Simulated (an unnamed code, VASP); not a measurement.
# Cross-check of Ti2CS2 (Ti2CS2 MXene, 1 layer) between VASP and the unnamed code, part 2 of 2

Wanted: the spread between two codes on one cell, functional and k mesh. Of the first pair: The structure shown is the start of the unnamed-code relaxation below; VASP solves that cell, so the two are compared at the walk's first step.

VASP 6.6.1 and the unnamed code.

So far: The structure; the unnamed code: relaxation, PBE.

## Step 3: VASP: single point, PBE, start cell, pair 1

Level of this step: PBE, no spin polarisation; plane waves and PAW (S, Ti_sv, C) (VASP).

The same cell, functional, mesh and smearing now go to VASP, with its own data sets.

Lines of VASP's logs that name or quote its potential files are left out.

INCAR

```
SYSTEM = Ti2CS2
PREC = Accurate
ENCUT = 520
EDIFF = 1E-06
NELM = 120
ISMEAR = -1
SIGMA = 0.05
LREAL = .FALSE.
ALGO = Normal
GGA = PE
NBANDS = 26
LASPH = .TRUE.
LORBIT = 11
LWAVE = .FALSE.
LCHARG = .FALSE.
ISIF = 2
LDIPOL = .TRUE.
IDIPOL = 3
DIPOL = 0.5 0.5 0.5
LVHAR = .TRUE.
GGA_COMPAT = .FALSE.
NELMDL = -8
KPAR = 2
```

POSCAR

```
Ti2CS2
1.0
    3.1002400000      0.0000000000      0.0000000000
   -1.5501200000      2.6848870000      0.0000000000
    0.0000000000      0.0000000000     21.9084920000
S Ti C
2 2 1
Direct
    0.3333332092      0.6666664184      0.3651552101
    0.6666666046      0.3333332092      0.6348447899
    0.6666666046      0.3333332092      0.4441644820
    0.3333332092      0.6666664184      0.5558355180
    0.0000000000      0.0000000000      0.5000000000
```

KPOINTS

```
Automatic mesh
0
Gamma
12 12 1
0 0 0
```

Potentials, in the order of the species: S, Ti_sv and C (PBE family, release 64).

On the command line:

```
mpirun -np 2 vasp_std
```

Numbers of over 12 decimals in the logs are rounded to 6 here.

What it wrote:

```text
[banner, memory and clock lines left out]
running    2 mpi-ranks, on    1 nodes
 distrk:  each k-point on    1 cores,    2 groups
 distr:  one band on    1 cores,    1 groups

 POSCAR found type information on POSCAR S TiC
 POSCAR found :  3 types and       5 ions
 LDA part: xc-table for (Slater+PW92), standard interpolation
 POSCAR, INCAR and KPOINTS ok, starting setup
 FFT: planning ... GRIDC
 FFT: planning ... GRID_SOFT
 FFT: planning ... GRID
 WAVECAR not read
 entering main loop
       N       E                     dE             d eps       ncg     rms          rms(c)
DAV:   1     0.423752611418E+03    0.42375E+03   -0.20255E+04  1132   0.142E+03
DAV:   2     0.158497263811E+02   -0.40790E+03   -0.40078E+03  1120   0.404E+02
DAV:   3    -0.407561057862E+02   -0.56606E+02   -0.55664E+02  1672   0.135E+02
DAV:   4    -0.462285799443E+02   -0.54725E+01   -0.54583E+01  1576   0.360E+01
DAV:   5    -0.466983256844E+02   -0.46975E+00   -0.46953E+00  1462   0.862E+00
DAV:   6    -0.467120214269E+02   -0.13696E-01   -0.13696E-01  1536   0.192E+00
DAV:   7    -0.467125997939E+02   -0.57837E-03   -0.57836E-03  1470   0.279E-01
DAV:   8    -0.467126077292E+02   -0.79353E-05   -0.79355E-05  1544   0.450E-02    0.233E+01
DAV:   9    -0.400664272720E+02    0.66462E+01   -0.82996E+01  1330   0.624E+01    0.124E+01
DAV:  10    -0.389910153019E+02    0.10754E+01   -0.34898E+01  1378   0.379E+01    0.762E+00
DAV:  11    -0.380595963874E+02    0.93142E+00   -0.57139E+00  1358   0.155E+01    0.380E+00
DAV:  12    -0.381394035456E+02   -0.79807E-01   -0.11551E+00  1480   0.686E+00    0.248E+00
DAV:  13    -0.380387900805E+02    0.10061E+00   -0.55063E-01  1302   0.473E+00    0.806E-01
DAV:  14    -0.380386297289E+02    0.16035E-03   -0.34177E-02  1242   0.136E+00    0.412E-01
[...]
DAV:  22    -0.380378912408E+02   -0.93847E-05   -0.18101E-06   882   0.879E-03    0.286E-03
DAV:  23    -0.380379076274E+02   -0.16387E-04   -0.10147E-06   792   0.495E-03    0.221E-03
DAV:  24    -0.380379108658E+02   -0.32385E-05   -0.34616E-07   672   0.396E-03    0.950E-04
DAV:  25    -0.380379134971E+02   -0.26313E-05   -0.40951E-07   776   0.245E-03    0.835E-04
DAV:  26    -0.380379179339E+02   -0.44368E-05   -0.13206E-07   650   0.169E-03    0.689E-04
DAV:  27    -0.380379193657E+02   -0.14317E-05   -0.80496E-08   556   0.196E-03    0.337E-04
DAV:  28    -0.380379205612E+02   -0.11955E-05   -0.50468E-08   570   0.125E-03    0.315E-04
DAV:  29    -0.380379207542E+02   -0.19303E-06   -0.13433E-08   548   0.643E-04
   1 F= -.38037921E+02 E0= -.38029174E+02  d E =-.174944E-01
```

Hardware: 2 MPI ranks of Intel Xeon Platinum 8488C (Sapphire Rapids), shared host.

OUTCAR, selected parts (step 3):

```text
ion  position               nearest neighbor table
   1  0.333  0.667  0.365-   3 2.49   3 2.49   3 2.49
   2  0.667  0.333  0.635-   4 2.49   4 2.49   4 2.49
   3  0.667  0.333  0.444-   5 2.17   5 2.17   5 2.17   1 2.49   1 2.49   1 2.49
   4  0.333  0.667  0.556-   5 2.17   5 2.17   5 2.17   2 2.49   2 2.49   2 2.49
   5  0.000  0.000  0.500-   4 2.17   3 2.17   3 2.17   4 2.17   4 2.17   3 2.17

  LATTYP: Found a hexagonal cell.
 ALAT       =     3.1002400000
 C/A-ratio  =     7.0667083839

 Subroutine GETGRP returns: Found 12 space group operations
 (whereof 12 operations were pure point group operations)

The static configuration has the point symmetry D_3d.

 Found     19 irreducible k-points:

   k-points           NKPTS =     19   k-points in BZ     NKDIM =     19   number of bands    NBANDS=     26

   dimension x,y,z NGX =    24 NGY =   24 NGZ =  168
   dimension x,y,z NGXF=    48 NGYF=   48 NGZF=  336

   ENCUT  =  520.0 eV  38.22 Ry    6.18 a.u.   5.76  5.76 40.74*2*pi/ulx,y,z

   NELECT =      40.0000    total number of electrons

 k-points in reciprocal lattice and weights: Automatic mesh
   0.00000000  0.00000000  0.00000000       0.007
   0.08333333  0.00000000  0.00000000       0.042
   0.16666667 -0.00000000  0.00000000       0.042
   0.25000000 -0.00000000  0.00000000       0.042
   0.33333333  0.00000000  0.00000000       0.042
   0.41666667 -0.00000000  0.00000000       0.042
   0.50000000 -0.00000000  0.00000000       0.021
   0.08333333  0.08333333  0.00000000       0.042
   0.16666667  0.08333333  0.00000000       0.083
[...]
0.33333333  0.25000000  0.00000000       0.083
   0.33333333  0.33333333  0.00000000       0.014

 dipolmoment           0.000000      0.000000     -0.000000 electrons x Angstroem

 average (electrostatic) potential at core
       1 -91.7886       2 -91.7886       3 -81.5745       4 -81.5745       5 -54.7216

 E-fermi :  -0.6682

 k-point     1 :       0.0000    0.0000    0.0000
  band No.  band energies     occupation
    ...
     14      -3.0274      2.00000
     15      -3.0274      2.00000
     16      -2.3384      2.00000
     17      -0.8616      1.95909
     18      -0.8616      1.95909
     19      -0.1734      0.00010
     20       0.2319      0.00000
     21       0.2319      0.00000
     22       0.7320      0.00000
     23       0.7320      0.00000
    ...

 k-point     2 :       0.0833    0.0000    0.0000
  band No.  band energies     occupation
    ...
     14      -2.9977      2.00000
     15      -2.9800      2.00000
     16      -2.4481      2.00000
     17      -1.1447      1.99985
     18      -0.8706      1.96569
     19      -0.4638      0.03305
     20      -0.1164      0.00003
     21      -0.0939      0.00002
     22       0.7521      0.00000
     23       0.8710      0.00000
    ...

 k-point     3 :       0.1667   -0.0000    0.0000
  band No.  band energies     occupation
    ...
     15      -2.9427      2.00000
     16      -2.7817      2.00000
     17      -1.7995      2.00000
     18      -1.5641      2.00000
     19      -0.9926      1.99696
     20      -0.4960      0.06190
     21      -0.3613      0.00431
     22       0.7316      0.00000
     23       0.9227      0.00000
     24       1.5862      0.00000
    ...

  Total        1.9403641      1.9403647     -5.6424491      0.0000000      0.0000000      0.0000000
  in kB       17.0474728     17.0474779    -49.5729104      0.0000000      0.0000000      0.0000000
  external PRESSURE =      -5.1593199 kB  Pullay stress =       0.0000000 kB

  energy-cutoff  :      520.00
  volume of cell :      182.36
      direct lattice vectors                 reciprocal lattice vectors
     3.100240000  0.000000000  0.000000000     0.322555673  0.186227577  0.000000000
    -1.550120000  2.684887000  0.000000000     0.000000000  0.372455154  0.000000000
     0.000000000  0.000000000 21.908492000     0.000000000  0.000000000  0.045644401

 POSITION                                       TOTAL-FORCE (eV/Angst)
 -----------------------------------------------------------------------------------
      0.00000      1.78992      8.00000        -0.000000     -0.000000      1.400666
      1.55012      0.89496     13.90849         0.000000     -0.000000     -1.400666
      1.55012      0.89496      9.73097         0.000000     -0.000000     -1.087573
      0.00000      1.78992     12.17752        -0.000000      0.000000      1.087573
      0.00000      0.00000     10.95425        -0.000000     -0.000000      0.000000
 -----------------------------------------------------------------------------------
    total drift:                               -0.000000      0.002318     -0.000000

  FREE ENERGIE OF THE ION-ELECTRON SYSTEM (eV)
  ---------------------------------------------------
  free  energy   TOTEN  =       -38.0379207542 eV

  energy  without entropy=      -38.0204263669  energy(sigma->0) =      -38.02917356

 vacuum level on the upper side and lower side of the slab         5.206         5.206

 total charge
# of ion       s       p       d       tot
------------------------------------------
    1        1.375   2.287   0.000   3.662
    2        1.375   2.287   0.000   3.662
    3        2.190   6.211   1.905  10.305
    4        2.190   6.211   1.905  10.305
    5        0.892   1.507   0.000   2.399
--------------------------------------------------
tot          8.022  18.502   3.810  30.333

[... 3 further parts left out ...]
```

## Step 4: Side by side

Known differences besides the potentials themselves: the cutoff is 420 eV in the unnamed code and 520 eV in VASP. Total energies have different zeros and are not compared.

Forces (eV/Å; atoms numbered as in POSCAR):

| atom | unnamed code x, y, z | VASP x, y, z |
| --- | --- | --- |
| S1 | 0.000, 0.000, 1.398 | 0.000, 0.000, 1.401 |
| S2 | 0.000, 0.000, -1.398 | 0.000, 0.000, -1.401 |
| Ti3 | 0.000, 0.000, -1.067 | 0.000, 0.000, -1.088 |
| Ti4 | 0.000, 0.000, 1.067 | 0.000, 0.000, 1.088 |
| C5 | 0.000, 0.000, 0.000 | 0.000, 0.000, 0.000 |

The forces differ by 7.5 meV/Å r.m.s., which is 1.2 % of the r.m.s. force of 0.648 eV/Å (both taken over all components). Where the cell holds vacuum, a pressure given here is an average over it and none of the material.

## Step 5: unnamed code: relaxation, PBE

This run makes the geometry at which the two programs are then compared.

The structure compared here is the end of the unnamed-code relaxation.

This is the run of step 2 again, met here at its other cell.

## Step 6: VASP: single point, PBE, cell relaxed in part, pair 2

The same cell, functional, mesh and smearing now go to VASP, with its own data sets.

INCAR, as its differences from that of step 3:

```diff
@@ -2,3 +2,3 @@
 PREC = Accurate
-ENCUT = 520
+ENCUT = 600
 EDIFF = 1E-06
```

POSCAR

```
Ti2CS2
1.0
    3.1974565061      0.0000000000      0.0000000000
   -1.5987282530      2.7690785618      0.0000000000
    0.0000000000      0.0000000000     21.9084920166
S Ti C
2 2 1
Direct
    0.3333333333      0.6666666667      0.3740838826
    0.6666666667      0.3333333333      0.6259161390
    0.6666666667      0.3333333333      0.4445024186
    0.3333333333      0.6666666667      0.5554975772
    0.0000000000      0.0000000000      0.4999999826
```

KPOINTS is that of step 3.

On the command line:

```
mpirun -np 2 vasp_std
```

What it wrote:

```text
[... set-up lines as in an earlier step ...]
 entering main loop
       N       E                     dE             d eps       ncg     rms          rms(c)
DAV:   1     0.460460692570E+03    0.46046E+03   -0.21236E+04  1116   0.155E+03
DAV:   2     0.177114132402E+02   -0.44275E+03   -0.43435E+03  1176   0.423E+02
DAV:   3    -0.411160545872E+02   -0.58827E+02   -0.57829E+02  1666   0.140E+02
DAV:   4    -0.469167989585E+02   -0.58007E+01   -0.57711E+01  1542   0.374E+01
[...]
DAV:  27    -0.383808564679E+02   -0.25003E-05   -0.84055E-08   588   0.114E-03    0.617E-04
DAV:  28    -0.383808576763E+02   -0.12085E-05   -0.41063E-08   548   0.997E-04    0.329E-04
DAV:  29    -0.383808580370E+02   -0.36066E-06   -0.20481E-08   542   0.667E-04
   1 F= -.38380858E+02 E0= -.38377920E+02  d E =-.587645E-02
```

Parts of OUTCAR (step 6):

```text
  Total        0.0064783      0.0064783     -0.0125388      0.0000000     -0.0000000      0.0000000
  in kB        0.0535083      0.0535083     -0.1035655      0.0000000     -0.0000000      0.0000000
  external PRESSURE =       0.0011504 kB  Pullay stress =       0.0000000 kB

 POSITION                                       TOTAL-FORCE (eV/Angst)
 -----------------------------------------------------------------------------------
     -0.00000      1.84605      8.19561        -0.000000      0.000000      0.003020
      1.59873      0.92303     13.71288         0.000000      0.000000     -0.003020
      1.59873      0.92303      9.73838         0.000000      0.000000     -0.016315
     -0.00000      1.84605     12.17011        -0.000000      0.000000      0.016315
      0.00000      0.00000     10.95425        -0.000000      0.000000      0.000000
 -----------------------------------------------------------------------------------
    total drift:                                0.000000     -0.000000      0.000083

  FREE ENERGIE OF THE ION-ELECTRON SYSTEM (eV)
  ---------------------------------------------------
  free  energy   TOTEN  =       -38.3808580370 eV

  energy  without entropy=      -38.3749815889  energy(sigma->0) =      -38.37791981

[... 1 part as in an earlier step ...]

[... 2 further parts left out ...]
[key lines of the parts left out:]
E-fermi :  -1.2263
```

## Step 7: Comparison

What differs besides the data sets and the points named for the pairs above, as far as they apply: the cutoff is 420 eV in the unnamed code and 600 eV in VASP; the unnamed code's pressure holds a Pulay correction, VASP's none. Total energies have different zeros and are not compared.

Compared:

| quantity | unnamed code | VASP | difference |
| --- | --- | --- | --- |
| pressure (GPa) | 0.01 | 0.00 | +0.01 |
| work function, lower of the two faces (eV) | 6.16 | 6.15 | +0.02 |
| work function, higher of the two faces (eV) | 6.16 | 6.15 | +0.02 |

The largest component of a force difference here is 10 meV/Å. Where the cell holds vacuum, a pressure given here is an average over it and none of the material.

## Step 8: Summary of results

```
r.m.s. force difference (single point, PBE, start cell, pair 1)                                       : 1.2 % of the r.m.s. force
difference in work function, lower of the two faces (single point, PBE, cell relaxed in part, pair 2) : 0.017 eV
```

The r.m.s. force difference is 1.2 % of the r.m.s. force (single point, PBE, start cell, pair 1), within the 3 % picked in this series as the mark of a large difference. How closely two codes agree says nothing of how well the functional describes the real material.

[Lines on the potential files, build, host, timing and source positions are cut from VASP's logs without a mark.]

[Logs are printed without paths, hosts, clocks, repeated set-up lines and the standing remarks that a program may print on its own settings, such as how far it seeks lower states.]

[Hosts, paths, dates, database ids (printed as entryN), source tags and the programs' standing remarks are cut or masked in the printed files.]

[VASP runs that did not converge can be left out without a line of their own.]
